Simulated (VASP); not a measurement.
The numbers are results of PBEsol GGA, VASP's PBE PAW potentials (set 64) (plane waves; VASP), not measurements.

VASP ran on this input.

File POSCAR:
```
Ni3Al
1
    3.4908349987     0.0000000000    -0.0000000000
    0.0000000000     3.4908349987    -0.0000000000
    0.0000000000    -0.0000000000     3.4908349987
Al Ni
1 3
Direct
  0.0000000000   0.0000000000   0.0000000000
  0.0000000000   0.5000000000   0.5000000000
  0.5000000000   0.0000000000   0.5000000000
  0.5000000000   0.5000000000   0.0000000000
```

**KPOINTS**
```
Automatic mesh
0
Gamma
9 9 9
0 0 0
```

INCAR:
```
# general
SYSTEM  = Ni3Al
PREC    = Accurate
ENCUT   = 500
LREAL   = F
LASPH   = T

# electronic loop
EDIFF   = 1E-6
NELM    = 100
ALGO    = Normal
LMAXMIX = 4

# smearing
ISMEAR  = 1
SIGMA   = 0.1

# functional
GGA     = PS

# spin
ISPIN   = 2
MAGMOM  = -0.0 3*0.2

# ions
IBRION  = 2
NSW     = 40
ISIF    = 3
EDIFFG  = -0.02
PSTRESS = 50

# output
LWAVE   = F
LCHARG  = F
LORBIT  = 10
```

POTCAR, in this order: Al Ni (PBE.64 set). Program: vasp_std.

**Question.** Estimate the energy per atom (σ→0), cell moment, band gap (on the k-mesh).

**Answer.** 
The energy per atom (σ→0) is -6.066 eV/atom and the cell moment comes out as 0.00 μB. The band gap (on the k-mesh) is none (metal, semimetal or under 0.01 eV).

OSZICAR:
```
...
DAV:  13    -0.242654404414E+02    0.21317E-02   -0.18617E-02  3292   0.244E+00    0.252E-01
DAV:  14    -0.242655289293E+02   -0.88488E-04   -0.14299E-03  3228   0.709E-01    0.147E-01
DAV:  15    -0.242653582413E+02    0.17069E-03   -0.39038E-04  3444   0.373E-01    0.472E-02
DAV:  16    -0.242653764173E+02   -0.18176E-04   -0.11365E-04  3444   0.162E-01    0.430E-02
DAV:  17    -0.242653714683E+02    0.49490E-05   -0.39058E-05  3332   0.130E-01    0.126E-02
DAV:  18    -0.242653726899E+02   -0.12216E-05   -0.22732E-06  1960   0.233E-02    0.868E-03
DAV:  19    -0.242653723661E+02    0.32382E-06   -0.50084E-07  1508   0.137E-02
   1 F= -.22937833E+02 E0= -.22937897E+02  d E =-.229378E+02  mag=     0.0015
```

The compound is Ni3Al in the L1_2 structure. It was relaxed first under an external pressure of 5 GPa. F and E0 in the last line of OSZICAR include the pressure–volume term, so they lie above the energy given in the answer. The moment vanished from a start of 0.2 μB on each Ni. Ni3Al is a weak ferromagnet at ambient pressure, and no larger starting moment was tried here, so a magnetic state isn't ruled out.
